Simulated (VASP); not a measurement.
VASP runs on CdSe (wurtzite, space group 186, with the lattice slightly strained in plane and one Se atom displaced from its site, which leaves P1) share one base input (PBE GGA, plane waves, VASP's PBE PAW potentials (set 64)) and change the settings named in each case.

INCAR:
```
! general
SYSTEM =CdSe
PREC   =Accurate
ENCUT  =400
LREAL  =.False.
LASPH  =.True.

! electronic loop
EDIFF  =1E-6
NELM   =100
ALGO   =Normal
LMAXMIX=4

! smearing
ISMEAR =0
SIGMA  =0.05

! functional
GGA    =PE

! ions
ISIF   =2

! output
LWAVE  =.False.
LCHARG =.False.
```

### POSCAR
```
CdSe
4.3230230
  0.5012492416  -0.8653030530   0.0000000000
  0.5012492416   0.8653030530   0.0000000000
  0.0000000000   0.0000000000   1.6627188891
Cd Se
2 2
Cart
  0.5012492416  -0.2884349279   0.8313594445
  0.5012492416   0.2884349279   0.0000000000
  0.5012492416  -0.2884349279   1.4565417468
  0.5102877679   0.2884349279   0.6251823023
```

KPOINTS:
```
Automatic mesh
0
Gamma
5 5 3
0 0 0
```

POTCAR, in this order: Cd Se (PBE.64 set). Program: vasp_std.

| change | irreducible k-points |
|---|---|
| base run | 38 |
| ISYM = -1 | 75 |
| ISYM = 0 | 38 |
| ISYM = 1 | 38 |
| SYMPREC = 1E-3 | 38 |

The compound is CdSe in a distorted wurtzite structure. The cell was not relaxed at this level: its lattice is slightly strained in plane, so it isn't exactly hexagonal, and one Se atom is displaced from its ideal site.
